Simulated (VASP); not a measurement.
OSZICAR of a VASP run on Si (diamond):

### OSZICAR
```
       N       E                     dE             d eps       ncg     rms          rms(c)
DAV:   1     0.663369469370E+01    0.66337E+01   -0.33587E+03   560   0.763E+02
DAV:   2    -0.114215324291E+02   -0.18055E+02   -0.17469E+02   840   0.823E+01
DAV:   3    -0.116736097182E+02   -0.25208E+00   -0.25026E+00   720   0.125E+01
DAV:   4    -0.116746126314E+02   -0.10029E-02   -0.10029E-02   856   0.819E-01
DAV:   5    -0.116746139812E+02   -0.13497E-05   -0.13497E-05   768   0.248E-02    0.555E+00
DAV:   6    -0.114779826373E+02    0.19663E+00   -0.13509E-01   664   0.189E+00    0.335E+00
DAV:   7    -0.113935610313E+02    0.84422E-01   -0.22193E-01   728   0.250E+00    0.282E-01
DAV:   8    -0.113938871076E+02   -0.32608E-03   -0.54734E-03   632   0.572E-01    0.791E-02
DAV:   9    -0.113939312994E+02   -0.44192E-04   -0.87981E-05   888   0.805E-02    0.573E-02
DAV:  10    -0.113939400950E+02   -0.87955E-05   -0.13172E-05   632   0.253E-02    0.144E-02
DAV:  11    -0.113939397947E+02    0.30025E-06   -0.28988E-07   568   0.397E-03
   1 F= -.90993299E+01 E0= -.90993298E+01  d E =-.909933E+01
```

### Question
Which electronic solver shows in the log?

### Answer
It is blocked Davidson (ALGO = Normal, or the opening steps of other solvers). The INCAR had ALGO = Normal.

### Question
Can the final energy be trusted as converged?

### Answer
The run converged. It stopped with EDIFF = 1E-6, NELM = 100, NSW = 40 and EDIFFG = -0.02 after 1 ionic step (PBEsol GGA, plane waves, VASP's PBE PAW potentials (set 64)).

The compound is Si in the diamond structure. This run relaxes it under an external pressure of 10 GPa (PSTRESS = 100), starting from a cell already relaxed at that pressure. F and E0 in the last line therefore include the PV term and are enthalpies; the energy itself is the -11.394 eV of the last DAV line.
